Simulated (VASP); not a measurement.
Input:

```yaml
crystal:
  lattice:
    - [3.99603, 0.00000, 0.00000]
    - [0.00000, 3.99603, 0.00000]
    - [0.00000, 0.00000, 3.99603]
  atoms:
    - { symbol: K, position: [0.00000, 0.00000, 0.00000] }
    - { symbol: Mg, position: [0.50000, 0.50000, 0.50000] }
    - { symbol: F, position: [0.50000, 0.00000, 0.50000] }
    - { symbol: F, position: [0.00000, 0.50000, 0.50000] }
    - { symbol: F, position: [0.50000, 0.50000, 0.00000] }
```

These are optB88-vdW, VASP's PBE PAW potentials (set 64) (plane waves; VASP) values and carry that method's errors. Run with 520 eV cut-off, 6×6×6 Γ-centred mesh, tetrahedra with Blöchl corrections, potentials K_sv Mg F.

Tabulate the total density of states (states/eV per cell) against energy (eV; zero at the valence-band maximum or, without a gap, the Fermi level).

```
E (eV) | DOS (states/eV)
    -9.97 |  0.00
    -9.49 |  0.00
    -8.89 | # 0.17
    -8.41 |  0.00
    -7.93 |  0.00
    -7.45 |  0.00
    -6.85 |  0.00
    -6.37 |  0.00
    -5.89 |  0.00
    -5.41 |  0.00
    -4.81 |  0.00
    -4.33 |  0.00
    -3.85 |  0.00
    -3.37 | ### 0.88
    -2.77 | ######## 2.32
    -2.29 | ####### 2.17
    -1.81 | ############################## 9.07
    -1.33 | #################### 5.94
    -0.73 | ################# 5.09
    -0.25 | #################### 6.14
     0.23 |  0.00
     0.71 |  0.00
     1.31 |  0.00
     1.79 |  0.00
     2.27 |  0.00
     2.75 |  0.00
     3.35 |  0.00
     3.83 |  0.00
     4.31 |  0.00
     4.79 |  0.00
     5.39 |  0.00
     5.87 |  0.00
     6.35 |  0.00
     6.83 |  0.00
     7.43 |  0.00
     7.91 |  0.12
     8.39 | # 0.21
     8.87 | # 0.32
     9.47 | ## 0.52
     9.95 | ### 0.77
```
The rows are point samples about 0.5 eV apart, so a narrow band can fall between them: the small value at -8.89 eV only grazes the K 3p band, which holds six electrons per cell.

Within 2 eV below the valence-band maximum the largest weight inside VASP's projection spheres is F p.

The compound is KMgF3 in the cubic perovskite structure. It was relaxed first.
